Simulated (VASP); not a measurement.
These are PBE GGA, VASP's PBE PAW potentials (set 64) (plane waves; VASP) values and carry that method's errors.

Input for VASP

**KPOINTS**
```
Automatic mesh
0
Gamma
12 12 12
0 0 0
```

**POSCAR**
```
Sn
1.0
 -2.9150000000   2.9150000000   1.5900000000
  2.9150000000  -2.9150000000   1.5900000000
  2.9150000000   2.9150000000  -1.5900000000
Sn
2
direct
  0.2500000000   0.7500000000   0.5000000000
  0.0000000000   0.0000000000   0.0000000000
```

INCAR:
```
SYSTEM = Sn
PREC = Accurate
ENCUT = 400
EDIFF = 1E-6
NELM = 100
ALGO = VeryFast
LREAL = .FALSE.
LASPH = .TRUE.
ISMEAR = 1
SIGMA = 0.1
GGA = PE
LMAXMIX = 4
LWAVE = .FALSE.
LCHARG = .FALSE.
ISIF = 2
```

POTCAR, in this order: Sn_d (PBE.64 set). Program: vasp_std.

The run wrote:

**OSZICAR**
```
       N       E                     dE             d eps       ncg     rms          rms(c)
RMM:   1     0.919387521270E+02    0.91939E+02   -0.12480E+04  2934   0.196E+03
RMM:   2    -0.424378848499E+02   -0.13438E+03   -0.32207E+03  2934   0.397E+02
RMM:   3    -0.646055553655E+01    0.35977E+02   -0.52389E+02  2934   0.203E+02
RMM:   4    -0.107963896654E+02   -0.43358E+01   -0.20834E+02  2934   0.105E+02
RMM:   5    -0.229760609747E+02   -0.12180E+02   -0.22321E+02  2934   0.820E+01
RMM:   6    -0.238879021424E+02   -0.91184E+00   -0.48212E+02  2934   0.943E+01
RMM:   7    -0.286280059872E+02   -0.47401E+01   -0.41804E+02  2934   0.921E+01
RMM:   8    -0.266373121148E+02    0.19907E+01   -0.50690E+02  2934   0.924E+01
RMM:   9    -0.732047285382E+01    0.19317E+02   -0.14980E+02  9587   0.926E+01
RMM:  10    -0.759579196822E+01   -0.27532E+00   -0.23827E+00  9482   0.599E+00
RMM:  11    -0.760814933365E+01   -0.12357E-01   -0.11229E-01  9402   0.173E+00
RMM:  12    -0.761101849075E+01   -0.28692E-02   -0.28529E-02  9664   0.789E-01    0.255E+00
RMM:  13    -0.759438700688E+01    0.16631E-01   -0.35219E-02  7354   0.253E+00    0.138E+00
RMM:  14    -0.759023022473E+01    0.41568E-02   -0.23629E-02  7113   0.201E+00    0.177E-01
RMM:  15    -0.759033948885E+01   -0.10926E-03   -0.33347E-03  7700   0.688E-01    0.105E-01
RMM:  16    -0.759042540919E+01   -0.85920E-04   -0.90112E-04  8305   0.274E-01    0.105E-01
RMM:  17    -0.759043767716E+01   -0.12268E-04   -0.92861E-05  9550   0.921E-02    0.122E-01
RMM:  18    -0.759044285159E+01   -0.51744E-05   -0.10873E-04  7147   0.154E-01    0.229E-02
RMM:  19    -0.759042872771E+01    0.14124E-04   -0.23598E-05  7444   0.699E-02    0.146E-02
RMM:  20    -0.759042709898E+01    0.16287E-05   -0.33384E-06  5103   0.225E-02    0.950E-03
RMM:  21    -0.759042637747E+01    0.72151E-06   -0.29889E-06  4528   0.236E-02
   1 F= -.75904264E+01 E0= -.75902745E+01  d E =-.455614E-03
```

**OUTCAR**
```
------------------------ aborting loop because EDIFF is reached ----------------------------------------
  FORCE on cell =-STRESS in cart. coord.  units (eV):
  Direction    XX          YY          ZZ          XY          YZ          ZX
  --------------------------------------------------------------------------------------
  Total        0.9203569      0.9203569      0.7907613      0.0000000      0.0000000      0.0000000
  in kB       27.2855440     27.2855440     23.4434615      0.0000000      0.0000000      0.0000000
  external PRESSURE =      26.0048498 kB  Pullay stress =       0.0000000 kB
  volume of cell :       54.04
      direct lattice vectors                 reciprocal lattice vectors
    -2.915000000  2.915000000  1.590000000     0.000000000  0.171526587  0.314465409
     2.915000000 -2.915000000  1.590000000     0.171526587  0.000000000  0.314465409
     2.915000000  2.915000000 -1.590000000     0.171526587  0.171526587  0.000000000
 POSITION                                       TOTAL-FORCE (eV/Angst)
 -----------------------------------------------------------------------------------
      2.91500     -0.00000      0.79500         0.000000      0.000000      0.000000
      0.00000      0.00000      0.00000        -0.000000     -0.000000     -0.000000
 -----------------------------------------------------------------------------------
    total drift:                                0.000000     -0.000000      0.000000
  FREE ENERGIE OF THE ION-ELECTRON SYSTEM (eV)
  ---------------------------------------------------
  free  energy   TOTEN  =        -7.5904263775 eV

  energy  without entropy=       -7.5899707639  energy(sigma->0) =       -7.59027451
```
(Selected blocks of OUTCAR.)

File OUTCAR:
```
 val. band max:        8.0233524042   @ k =   0.2500   0.0833   0.0000

 cond. band min:       8.0266285122   @ k =  -0.4167   0.1667   0.0000


 Fermi energy:         8.0250390352

 k-point     1 :       0.0000    0.0000    0.0000
  band No.  band energies     occupation
      1     -13.6376      2.00000
      2     -13.5507      2.00000
      3     -13.5099      2.00000
      4     -13.4954      2.00000
      5     -13.3458      2.00000
      6     -13.3458      2.00000
      7     -13.3348      2.00000
      8     -13.3348      2.00000
      9     -13.2456      2.00000
     10     -13.1350      2.00000
     11      -3.1368      2.00000
     12       4.4220      2.00000
     13       6.0437      2.00000
     14       6.0437      2.00000
     15      11.0006      0.00000
     16      14.2900      0.00000
     17      14.2920      0.00000
     18      19.0591      0.00000

 k-point     2 :       0.0833    0.0000    0.0000
  band No.  band energies     occupation
      1     -13.6332      2.00000
      2     -13.5367      2.00000
      3     -13.5047      2.00000
      4     -13.4791      2.00000
      5     -13.3559      2.00000
      6     -13.3542      2.00000
      7     -13.3362      2.00000
      8     -13.3352      2.00000
      9     -13.2481      2.00000
     10     -13.1397      2.00000
     11      -2.9987      2.00000
     12       4.2167      2.00000
     13       6.0543      2.00000
     14       6.5110      2.00000
     15      11.2344      0.00000
     16      13.4844      0.00000
     17      34.9773      0.00000
     18      53.7376      0.00000

 k-point     3 :       0.1667    0.0000    0.0000
  band No.  band energies     occupation
      1     -13.6202      2.00000
      2     -13.5011      2.00000
      3     -13.4908      2.00000
      4     -13.4421      2.00000
      5     -13.3777      2.00000
      6     -13.3619      2.00000
      7     -13.3451      2.00000
      8     -13.3429      2.00000
      9     -13.2553      2.00000
...
```

Unless said otherwise, spin-orbit coupling is left out, though it shifts the bands of the heavy elements here.

The compound is Sn in the beta structure. The cell was not relaxed at this level. The run is one of a series of settings (ALGO = VeryFast against the base run), some of them coarse on purpose. With ALGO = VeryFast (RMM-DIIS throughout), the highest empty bands landed on wrong, far too high states at some k-points: bands 17 and 18 at k-point 2 are an artefact of the solver, not part of tin's band structure. They are unoccupied, so they add nothing to the charge density.
